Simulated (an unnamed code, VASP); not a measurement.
## AlAs (honeycomb AlAs, 1 layer): VASP beside the unnamed code

Aim: how closely do two programs agree when they are given the same cell, functional and k mesh? Of the first pair: The structure shown is the start of the unnamed-code relaxation below; VASP solves that cell, so the two are compared at the walk's first step.

Main program and level: unnamed code; plane waves, with VASP 6.6.1 beside it; PBE and PBE with D3(BJ).

**1. The structure**

The cell holds 2 atoms: 1 As and 1 Al. Cell: a = 4.070 Å, b = 4.070 Å, c = 17.500 Å, α = 90.0°, β = 90.0°, γ = 120.0°. Vacuum lies along c.

**2. The unnamed code: relaxation, PBE**

The unnamed code runs on its default PAW (the set named soft_2) files.

The two programs are compared at the cell with which this relaxation starts, whose forces are those of its first step.

File input.yaml:

```yaml
crystal:
  lattice:
    - [4.07, 0.0, 0.0]
    - [-2.035, 3.5247233934, 0.0]
    - [0.0, 0.0, 17.5]
  atoms:
    - { symbol: As, position: [0.6666666667, 0.3333333333, 0.4857142857] }
    - { symbol: Al, position: [0.3333333333, 0.6666666667, 0.5142857143] }
kpoints:
  mp_grid: { grid: [6, 6, 1] }
hamiltonian:
  xc: pbe
scf:
  occupations: { method: fermi_dirac, width: 0.05 }
  convergence: { dr2_threshold: 1.0e-08 }
efield:
  axis: 3
  dipole_correction: true
  ramp_position: 0.97
  ramp_width: 0.04
relax:
  f_tol: 0.01
  cell: { fix: [c, alpha, beta] }
output:
  write_potential: true
  write_density: true
  volumetric_format: npy
```

Run with:

```sh
$ dft run input.yaml --threads 2 --pin off --max-ram 4096MiB --backend cpu --events-out ev --progress --plain --runs-dir out
```

Numbers of over 12 decimals in the logs are rounded to 6 here.

The program printed:

```text
Warning: relax.cell: scf.convergence.dr2_threshold = 1e-8 eV is looser than the 2e-10 eV advised for a relaxation that steers and ends on the stress (1e-10 eV for each atom of the cell: 2). What an SCF threshold leaves in a stress goes as its square root, and in the free energy as the threshold itself, and one threshold admits the most on a small cell: [figures from the program's tests cut] Set scf.convergence.dr2_threshold to 2e-10 eV or tighter. The threshold is an SCF's pass mark: one that does not reach it within its budget of iterations ends unconverged, or closes short of it on a stop that the run arms, and scf.convergence.dr2_threshold's page says what that costs each kind of run
Engine: dft, aarch64-unknown-linux-gnu
Pseudopotentials: kind: paw
Pseudopotential: As, paw, valence charge 15, recommended cutoff 420 eV (normal), As.paw
Pseudopotential: Al, paw, valence charge 3, recommended cutoff 420 eV (normal), Al.paw
Functional definition: PBE
  parameter kappa = 0.804
  parameter beta = 0.066725
  exchange = pbe_x(kappa = kappa, mu = beta*pi^2/3)
  correlation = pbe_c(beta = beta)
Crystal: 2 atoms, lattice volume = 251.048 Å³
Basis set: ecut = 420 eV, 4895 PW (Γ), exchange–correlation on 60×60×240 points (8 copies of the dense FFT grid, shifted against one another)
Bands: 13, of which v1, the nominal top of the filled ones, is band 9 counted from 1 (8 counted from 0)
Symmetry: 6 space group operations
Space group: P3m1 (ITA 156), of the structure as read, at distance tolerance 6.3e-5 Å
k-points: 7 of 36 (time reversal used)
Non-local potential: As, projectors of the file, l = 0: 2, l = 1: 2, l = 2: 3, l = 3: 1
Non-local potential: Al, projectors of the file, l = 0: 2, l = 1: 2, l = 2: 1
PAW form: soft (Blöchl's): semilocal exchange-correlation on the pseudo side does not see the compensation charge
PAW one-centre angular grid: As, 590 points (default); XC on 64 Gauss nodes
PAW one-centre angular grid: Al, 110 points (default); XC on 64 Gauss nodes
Initial density: superposition of atomic densities (neutral atoms: chi_scale 0, normalization atom), corrected by the library's trained network
Initial wavefunctions: pseudopotential atomic-orbital guess
Functional: x = pbe(κ = 0.804, μ = 0.219515), c = pbe(β = 0.066725)
SCF iter   1: F=—  HF=-5393.593474 eV  |F-HF|=—  |Δ(HF+E_count)|=         —  Δρ=1.72e-3  dr2=1.28e-2  ethr=1.77e-3  p=0.064 e·Å  D=4.63e-2 V/Å  ΔV_dip=-0.81 eV  dr2_dipole=5.17e-5  V_vac-E_F(+/−)=3.76/4.57 eV  ⟨swp⟩=6.7  Hψ=626  notcnv=0
efield: sawtooth ramp at fractional position 0.9700 (set: `efield.ramp_position`, or a place that a band, a saddle search or an elastic batch's reference lends), width 0.0400; the density the first Hamiltonian is built on has a dipole p = 0.064 e·Å; the dipole correction subtracts the counter field D = 4.63e-2 V/Å, which shifts the + side's vacuum level by -0.81 eV against the − side's; the planar-averaged density in the ramp window peaks in size at 2.3e-5 e/Å³
preconditioner: auto → none  [insulator: Δε(μ)=1.684 eV  Ē_g=8.477 eV  σ=0.050 eV  W_gap=1.00  n_scr=8 (ndim 8)  ℏωp=6.6 eV  f_vac=0.721  D(μ)=0.00/eV (n_scr^D=0)  ε∞_Penn≈1.6]
SCF iter   2: F=—  HF=-5393.595754 eV  |F-HF|=—  |Δ(HF+E_count)|=   2.28e-3  Δρ=7.75e-4  dr2=4.10e-3  ethr=7.10e-5  p=0.058 e·Å  D=4.19e-2 V/Å  ΔV_dip=-0.73 eV  dr2_dipole=6.96e-4  V_vac-E_F(+/−)=3.92/4.65 eV  ⟨swp⟩=2.9  Hψ=200  notcnv=0
SCF iter   3: F=—  HF=-5393.596820 eV  |F-HF|=—  |Δ(HF+E_count)|=   1.07e-3  Δρ=5.05e-4  dr2=3.99e-3  ethr=2.28e-5  p=0.077 e·Å  D=5.57e-2 V/Å  ΔV_dip=-0.98 eV  dr2_dipole=7.32e-4  V_vac-E_F(+/−)=3.80/4.78 eV  ⟨swp⟩=2.6  Hψ=145  notcnv=0
SCF iter   4: F=—  HF=-5393.596274 eV  |F-HF|=—  |Δ(HF+E_count)|=   5.45e-4  Δρ=1.73e-4  dr2=7.70e-5  ethr=2.22e-5  p=0.068 e·Å  D=4.90e-2 V/Å  ΔV_dip=-0.86 eV  dr2_dipole=3.49e-6  V_vac-E_F(+/−)=3.88/4.74 eV  ⟨swp⟩=2.0  Hψ=132  notcnv=0
SCF iter   5: F=—  HF=-5393.596402 eV  |F-HF|=—  |Δ(HF+E_count)|=   1.28e-4  Δρ=5.10e-5  dr2=4.84e-6  ethr=4.28e-7  p=0.069 e·Å  D=4.96e-2 V/Å  ΔV_dip=-0.87 eV  dr2_dipole=5.20e-8  V_vac-E_F(+/−)=3.88/4.75 eV  ⟨swp⟩=2.1  Hψ=143  notcnv=0
SCF iter   6: F=—  HF=-5393.596424 eV  |F-HF|=—  |Δ(HF+E_count)|=   2.22e-5  Δρ=5.70e-6  dr2=1.01e-7  ethr=2.69e-8  p=0.069 e·Å  D=4.98e-2 V/Å  ΔV_dip=-0.87 eV  dr2_dipole=2.70e-9  V_vac-E_F(+/−)=3.88/4.75 eV  ⟨swp⟩=2.7  Hψ=159  notcnv=0
SCF iter   7: F=-5393.596425 eV  HF=-5393.596425 eV  |F-HF|=1.73e-9  |Δ(HF+E_count)|=   5.95e-8  Δρ=1.31e-6  dr2=5.04e-9  ethr=5.56e-11  p=0.069 e·Å  D=4.98e-2 V/Å  ΔV_dip=-0.87 eV  dr2_dipole=2.44e-10  V_vac-E_F(+/−)=3.88/4.75 eV  ⟨swp⟩=9.6  Hψ=524  notcnv=0
[...]
SCF iter   4: F=—  HF=-5393.599639 eV  |F-HF|=—  |Δ(HF+E_count)|=   1.18e-5  Δρ=3.30e-5  dr2=3.15e-6  ethr=2.94e-7  p=0.066 e·Å  D=4.79e-2 V/Å  ΔV_dip=-0.84 eV  dr2_dipole=2.11e-7  V_vac-E_F(+/−)=3.89/4.73 eV  ⟨swp⟩=2.0  Hψ=105  notcnv=0
SCF iter   5: F=—  HF=-5393.599643 eV  |F-HF|=—  |Δ(HF+E_count)|=   4.24e-6  Δρ=6.75e-6  dr2=8.83e-8  ethr=1.75e-8  p=0.066 e·Å  D=4.80e-2 V/Å  ΔV_dip=-0.84 eV  dr2_dipole=1.70e-9  V_vac-E_F(+/−)=3.89/4.73 eV  ⟨swp⟩=2.0  Hψ=112  notcnv=0
SCF iter   6: F=-5393.599643 eV  HF=-5393.599643 eV  |F-HF|=4.08e-9  |Δ(HF+E_count)|=   8.90e-8  Δρ=1.40e-6  dr2=3.51e-9  ethr=5.56e-11  p=0.066 e·Å  D=4.80e-2 V/Å  ΔV_dip=-0.84 eV  dr2_dipole=4.02e-13  V_vac-E_F(+/−)=3.89/4.73 eV  ⟨swp⟩=7.3  Hψ=542  notcnv=0
SCF 2 converged in 6 iterations: F = -5393.599643 eV  dr2 = 3.51e-9
relax step   2: F+E_penalty+E_count = -5393.59964308 eV  Δ(F+E_penalty+E_count) = -3.219e-3 eV  max|allowed force component| = 5.910e-2 eV/Å  Δτ_max = 0.0117 Å  P = -0.074 GPa  Ω = 249.940 Å³  energy of the carried Pulay correction = +3.595e-5 eV  fix = [c, alpha, beta]  reactions: c -0.018 GPa  (6 SCF iters, accepted)
[...]
relax step   3: F+E_penalty+E_count = -5393.60085539 eV  Δ(F+E_penalty+E_count) = -1.212e-3 eV  max|allowed force component| = 7.891e-3 eV/Å  Δτ_max = 0.0158 Å  P = +0.002 GPa  Ω = 249.428 Å³  energy of the carried Pulay correction = +5.261e-5 eV  fix = [c, alpha, beta]  reactions: c -0.002 GPa  (6 SCF iters, accepted)
[...]
relax step   4: F+E_penalty+E_count = -5393.60081056 eV  Δ(F+E_penalty+E_count) = +4.484e-5 eV  max|allowed force component| = 7.927e-3 eV/Å  Δτ_max = 0.0000 Å  P = +0.002 GPa  Ω = 249.428 Å³  fix = [c, alpha, beta]  reactions: c -0.002 GPa  stress off target by 3.65e-3 GPa on what of the cell is left free  SCF on the basis re-selected at this cell (its energy is not comparable with the rows above)  (3 SCF iters)
basis re-selected at this cell: Δ(F+E_penalty+E_count) = +4.484e-5 eV, ΔP = -0.000 GPa vs the last step (what re-selecting the basis moved, of the pressure what is left beyond the Pulay correction that the steps carried, after the strain that the cell walked since its last selection, with what the two solves' SCF thresholds leave and, on support functions, any second-order correction that the steps lacked; it is no m [...]
SCF converged after 3 iterations
Free energy (F): -5393.600811 eV
Harris-Foulkes:  -5393.600811 eV  (|F-HF|=5.05e-9)
Internal energy: -5393.600811 eV  (E = F + TS)
E sigma→0 (E₀):  -5393.600811 eV
Fermi energy:    -2.235792 eV
Dipole field:    D = 0.045224 V/Å  (p = 0.062338 e·Å, saw-weighted, corrected)
Work function:   Φ+ = 3.9242 eV   Φ− = 4.7156 eV
Levels:          The Fermi level and band energies are counted from a zero that moves with the ramp; work functions are not
--- Per-component energies (eV) ---
  E_band       = -431.403225
  E_kinetic    = 124.077959
  E_local      = -6826.987511  (includes V_loc(G=0)·N_el)
  E_nonlocal   = -659.854925
  E_hartree    = 3404.784270
  E_xc         = -117.401928
  E_vxc        = -106.059971  (∫ρ·V_xc dr)
  E_paw        = -2302.853627  (= ΣΔE_a)
  E_vpaw       = 227.869233  (= ΣTr[D̂ρ^β])
  E_aug_tail   = 0.000006  (compensation charges beyond the density's cutoff)
  E_efield     = 0.001410  (sawtooth field / dipole correction)
  E_vefield    = -0.018906  (∫n·V_field dr)
  E_ewald      = 984.633537
  E_smearing   = -0.000000  (= −TS)
  E_closure    = 0.000000  (closes the sum)
  Σ components = -5393.600811   (vs F -5393.600811, Δ=0.00e0)
--- Forces (eV/Å), atoms counted from 1 ---
  atom   1  As     0.00000000     0.00000000     0.00796295
  atom   2  Al    -0.00000000    -0.00000000    -0.00789052
  max |Σ_I F_I| component: 7.24e-5 eV/Å
--- Stress (GPa, compression-positive) ---
        0.003647      -0.000000       0.000000
       -0.000000       0.003647      -0.000000
        0.000000      -0.000000      -0.002372
  P = ⅓ Tr σ = 0.0016 GPa (0.016 kbar)
--- Band table (eV; the first three rows and the last of 7) ---
  k-point 0: bands = [... 5 lower, -13.9606, -5.1432, -3.6758, -3.6758, -1.3994, 0.6100, 1.6233, 1.6233]
  k-point 1: bands = [... 5 lower, -13.7463, -5.5133, -4.6695, -4.0160, -0.4218, 0.7572, 1.8186, 2.2895]
  k-point 2: bands = [... 5 lower, -13.2174, -7.3592, -4.5387, -4.0535, -0.6526, 0.1077, 2.1828, 3.2118]
  k-point 6: bands = [... 5 lower, -12.6922, -8.0261, -6.3004, -3.1068, -0.9537, 1.9183, 3.1767, 3.8454]
--- Relaxed structure (3 steps of the walk, 3 accepted, 1 SCFs on fresh bases) ---
  F+E_penalty+E_count = -5393.60081056 eV   max|allowed force component| = 7.927e-3 eV/Å   (the final SCF, on the basis selected at the relaxed cell)
  cell:  # Å, volume = 249.4282 Å³
    - [4.056845, 0, 0]
    - [-2.028423, 3.513331, 0]
    - [0, 0, 17.5]
  atoms:
    - { symbol: As, position: [0.666667, 0.333333, 0.487288] }
    - { symbol: Al, position: [0.333333, 0.666667, 0.512712] }
```

Wall time 5.4 s (2 threads of Arm Neoverse V1, shared host); peak memory 0.4 GiB.

**3. VASP: single point, PBE, start cell**

The same cell, functional, mesh and smearing now go to VASP, with its own data sets.

Lines of VASP's logs that name or quote its potential files are left out.

File INCAR:

```
SYSTEM = AlAs
PREC = Accurate
ENCUT = 400
EDIFF = 1E-06
NELM = 120
ISMEAR = -1
SIGMA = 0.05
LREAL = .FALSE.
ALGO = Normal
GGA = PE
NBANDS = 10
LORBIT = 11
LWAVE = .FALSE.
LCHARG = .FALSE.
ISIF = 2
LDIPOL = .TRUE.
IDIPOL = 3
DIPOL = 0.5 0.5 0.5
LVHAR = .TRUE.
LASPH = .TRUE.
GGA_COMPAT = .FALSE.
EFERMI = MIDGAP
NELMDL = -8
KPAR = 2
```

File POSCAR:

```
AlAs
1.0
    4.0700000000      0.0000000000      0.0000000000
   -2.0350000000      3.5247230000      0.0000000000
    0.0000000000      0.0000000000     17.5000000000
As Al
1 1
Direct
    0.6666667140      0.3333334279      0.4857142857
    0.3333333807      0.6666667612      0.5142857143
```

File KPOINTS:

```
Automatic mesh
0
Gamma
6 6 1
0 0 0
```

The projector-augmented-wave data sets are As and Al (PBE family, release 64).

Run with:

```sh
$ mpirun -np 2 vasp_std
```

The program printed:

```text
[banner, memory and clock lines left out]
running    2 mpi-ranks, on    1 nodes
 distrk:  each k-point on    1 cores,    2 groups
 distr:  one band on    1 cores,    1 groups

 POSCAR found type information on POSCAR AsAl
 POSCAR found :  2 types and       2 ions
 LDA part: xc-table for (Slater+PW92), standard interpolation
 POSCAR, INCAR and KPOINTS ok, starting setup
 FFT: planning ... GRIDC
 FFT: planning ... GRID_SOFT
 FFT: planning ... GRID
 WAVECAR not read
 entering main loop
       N       E                     dE             d eps       ncg     rms          rms(c)
DAV:   1     0.308742332833E+02    0.30874E+02   -0.19859E+03   140   0.411E+02
DAV:   2    -0.460976684253E+01   -0.35484E+02   -0.32900E+02   182   0.745E+01
DAV:   3    -0.878724426992E+01   -0.41775E+01   -0.41677E+01   182   0.286E+01
DAV:   4    -0.884915131772E+01   -0.61907E-01   -0.61886E-01   234   0.448E+00
DAV:   5    -0.884927411590E+01   -0.12280E-03   -0.12280E-03   192   0.236E-01
DAV:   6    -0.884927774423E+01   -0.36283E-05   -0.36279E-05   216   0.359E-02
DAV:   7    -0.884927778248E+01   -0.38254E-07   -0.38296E-07   204   0.362E-03
DAV:   8    -0.884927778362E+01   -0.11306E-08   -0.10980E-08   192   0.538E-04    0.341E+00
DAV:   9    -0.844427739919E+01    0.40500E+00   -0.11040E+00   174   0.336E+00    0.187E+00
DAV:  10    -0.838105069859E+01    0.63227E-01   -0.27282E-01   190   0.195E+00    0.763E-01
DAV:  11    -0.837050533198E+01    0.10545E-01   -0.29209E-02   202   0.776E-01    0.175E-01
DAV:  12    -0.836898357394E+01    0.15218E-02   -0.47921E-03   218   0.297E-01    0.910E-02
DAV:  13    -0.836830647761E+01    0.67710E-03   -0.77758E-04   202   0.122E-01    0.375E-02
DAV:  14    -0.836787750154E+01    0.42898E-03   -0.89292E-04   184   0.105E-01    0.304E-02
DAV:  15    -0.836849403265E+01   -0.61653E-03   -0.31296E-04   152   0.742E-02    0.149E-02
DAV:  16    -0.836868393057E+01   -0.18990E-03   -0.60525E-05   176   0.356E-02    0.916E-03
DAV:  17    -0.836883378234E+01   -0.14985E-03   -0.60100E-05   162   0.271E-02    0.980E-03
DAV:  18    -0.836885150774E+01   -0.17725E-04   -0.14252E-06   212   0.540E-03    0.444E-03
DAV:  19    -0.836897994839E+01   -0.12844E-03   -0.18423E-05   164   0.134E-02    0.253E-03
DAV:  20    -0.836900959979E+01   -0.29651E-04   -0.16857E-06   194   0.433E-03    0.107E-03
DAV:  21    -0.836904825235E+01   -0.38653E-04   -0.34432E-06   168   0.559E-03    0.104E-03
DAV:  22    -0.836905187159E+01   -0.36192E-05   -0.10029E-07   202   0.123E-03    0.391E-04
DAV:  23    -0.836905556064E+01   -0.36890E-05   -0.21206E-07   164   0.143E-03    0.371E-04
DAV:  24    -0.836905638115E+01   -0.82051E-06   -0.41792E-08   166   0.697E-04
   1 F= -.83690564E+01 E0= -.83690564E+01  d E =-.590189E-08
```

From OUTCAR (step 3):

```text
ion  position               nearest neighbor table
   1  0.667  0.333  0.486-   2 2.40   2 2.40   2 2.40
   2  0.333  0.667  0.514-   1 2.40   1 2.40   1 2.40

  LATTYP: Found a hexagonal cell.
 ALAT       =     4.0700000000
 C/A-ratio  =     4.2997542998

 Subroutine GETGRP returns: Found  6 space group operations
 (whereof  6 operations were pure point group operations)

The static configuration has the point symmetry C_3v.

 Found      7 irreducible k-points:

   k-points           NKPTS =      7   k-points in BZ     NKDIM =      7   number of bands    NBANDS=     10

   dimension x,y,z NGX =    28 NGY =   28 NGZ =  120
   dimension x,y,z NGXF=    56 NGYF=   56 NGZF=  240

   ENCUT  =  400.0 eV  29.40 Ry    5.42 a.u.   6.64  6.64 28.54*2*pi/ulx,y,z

   NELECT =       8.0000    total number of electrons

 k-points in reciprocal lattice and weights: Automatic mesh
   0.00000000  0.00000000  0.00000000       0.028
   0.16666667  0.00000000  0.00000000       0.167
   0.33333333  0.00000000  0.00000000       0.167
   0.50000000  0.00000000  0.00000000       0.083
   0.16666667  0.16666667  0.00000000       0.167
   0.33333333  0.16666667  0.00000000       0.333
   0.33333333  0.33333333  0.00000000       0.056

 dipolmoment           0.000000      0.000000     -0.068956 electrons x Angstroem

 average (electrostatic) potential at core
       1 -56.8494       2 -83.8052

 E-fermi :  -2.6884

 k-point     1 :       0.0000    0.0000    0.0000
  band No.  band energies     occupation
      1     -14.3135      2.00000
      2      -5.6103      2.00000
      3      -4.0399      2.00000
      4      -4.0399      2.00000
      5      -1.8553      0.00000
      6       0.0598      0.00000
      7       1.1966      0.00000
      8       1.1966      0.00000
      9       1.5018      0.00000
    ...

 k-point     2 :       0.1667    0.0000    0.0000
  band No.  band energies     occupation
      1     -14.1021      2.00000
      2      -5.9434      2.00000
      3      -5.0707      2.00000
      4      -4.3795      2.00000
      5      -0.9038      0.00000
      6       0.2360      0.00000
      7       1.3560      0.00000
      8       1.8029      0.00000
      9       2.0075      0.00000
    ...

 k-point     3 :       0.3333    0.0000    0.0000
  band No.  band energies     occupation
      1     -13.5813      2.00000
      2      -7.7359      2.00000
      3      -4.9008      2.00000
      4      -4.4999      2.00000
      5      -1.1201      0.00000
      6      -0.3942      0.00000
      7       1.7244      0.00000
      8       2.7496      0.00000
      9       3.1663      0.00000
    ...

  Total       -0.3311412     -0.3311412     -0.0560364      0.0000000     -0.0000000      0.0000000
  in kB       -2.1133255     -2.1133250     -0.3576213      0.0000000     -0.0000000      0.0000000
  external PRESSURE =      -1.5280906 kB  Pullay stress =       0.0000000 kB

  energy-cutoff  :      400.00
  volume of cell :      251.05
      direct lattice vectors                 reciprocal lattice vectors
     4.070000000  0.000000000  0.000000000     0.245700246  0.141855119  0.000000000
    -2.035000000  3.524723000  0.000000000     0.000000000  0.283710238  0.000000000
     0.000000000  0.000000000 17.500000000     0.000000000  0.000000000  0.057142857

 POSITION                                       TOTAL-FORCE (eV/Angst)
 -----------------------------------------------------------------------------------
      2.03500      1.17491      8.50000        -0.000000      0.000000      0.104682
      0.00000      2.34982      9.00000         0.000000      0.000000     -0.104682
 -----------------------------------------------------------------------------------
    total drift:                                0.000000     -0.000055     -0.000015

  FREE ENERGIE OF THE ION-ELECTRON SYSTEM (eV)
  ---------------------------------------------------
  free  energy   TOTEN  =        -8.3690563811 eV

  energy  without entropy=       -8.3690563752  energy(sigma->0) =       -8.36905638

 vacuum level on the upper side and lower side of the slab         1.191         2.061

 total charge
# of ion       s       p       d       tot
------------------------------------------
    1        1.211   1.614   0.019   2.845
    2        0.430   0.338   0.000   0.768
--------------------------------------------------
tot          1.642   1.952   0.019   3.613

[... 3 further parts left out ...]
```

**4. Comparison**

Known differences besides the potentials themselves: the data sets hold 18 valence electrons in the unnamed code (on its default PAW (the set named soft_2) files) and 8 in VASP; the cutoff is 420 eV in the unnamed code and 400 eV in VASP. Total energies have different zeros and are not compared.

Forces (eV/Å; atoms numbered as in POSCAR):

```
atom       unnamed x, y, z          VASP x, y, z
 As1   0.000, 0.000, 0.111   0.000, 0.000, 0.105
 Al2  0.000, 0.000, -0.111  0.000, 0.000, -0.105
```

The forces differ by 3.4 meV/Å r.m.s., which is 5.6 % of the r.m.s. force of 0.060 eV/Å (both taken over all components). Where the cell holds vacuum, a pressure given here is an average over it and none of the material.

**5. The unnamed code: relaxation, PBE with D3(BJ)**

The two programs are compared at the cell with which this relaxation starts, whose forces are those of its first step. This pair takes another cell of the material, with 4 atoms against 2 for the pair before.

The structure compared here is the start of the unnamed-code relaxation; VASP solves that cell, so the two are compared at the walk's first step.

input.yaml, the sections that differ from step 2:

```yaml
crystal:
  lattice:
    - [4.07, 0.0, 0.0]
    - [-2.035, 3.5247233934, 0.0]
    - [0.0, 0.0, 21.3]
  atoms:
    - { symbol: As, position: [0.6666666667, 0.3333333333, 0.3990610329] }
    - { symbol: Al, position: [0.3333333333, 0.6666666667, 0.4225352113] }
    - { symbol: As, position: [0.3333333333, 0.6666666667, 0.5774647887] }
    - { symbol: Al, position: [0.6666666667, 0.3333333333, 0.6009389671] }
hamiltonian:
  xc: pbe
  dispersion: d3bj
# kpoints, scf, efield, relax, output: as in step 2
```

Run with:

```sh
$ dft run input.yaml --threads 2 --pin off --max-ram 4096MiB --backend cpu --events-out ev --progress --plain --runs-dir out
```

The program printed:

```text
[...]
Crystal: 4 atoms, lattice volume = 305.562 Å³
Basis set: ecut = 420 eV, 5951 PW (Γ), exchange–correlation on 60×60×288 points (8 copies of the dense FFT grid, shifted against one another)
[...]
cell:  # Å, volume = 295.2625 Å³
    - [4.000820, 0, 0]
    - [-2.000410, 3.464812, 0]
    - [0, 0, 21.3]
  atoms:
    - { symbol: As, position: [0.666667, 0.333333, 0.417995] }
    - { symbol: Al, position: [0.333333, 0.666667, 0.458169] }
    - { symbol: As, position: [0.333333, 0.666667, 0.582006] }
    - { symbol: Al, position: [0.666667, 0.333333, 0.541831] }
[key lines of the parts left out:]
SCF converged after 5 iterations
Free energy (F): -10789.497086 eV
Fermi energy:    -1.124140 eV
Dipole field:    D = -0.000004 V/Å  (p = -0.000007 e·Å, saw-weighted, corrected)
Work function:   Φ+ = 4.7083 eV   Φ− = 4.7082 eV
P = ⅓ Tr σ = -0.0018 GPa (-0.018 kbar)
```

It took 35 s on 2 threads of Arm Neoverse V1, shared host; peak memory 0.46 GiB.

[end of part 1 of 2]

[Lines on the potential files, build, host, timing and source positions are cut from VASP's logs without a mark.]

[Logs are printed without paths, hosts, clocks, repeated set-up lines and the standing remarks that a program may print on its own settings, such as how far it seeks lower states.]

[Hosts, paths, dates, database ids (printed as entryN), source tags and the programs' standing remarks are cut or masked in the printed files.]

[VASP runs that did not converge can be left out without a line of their own.]
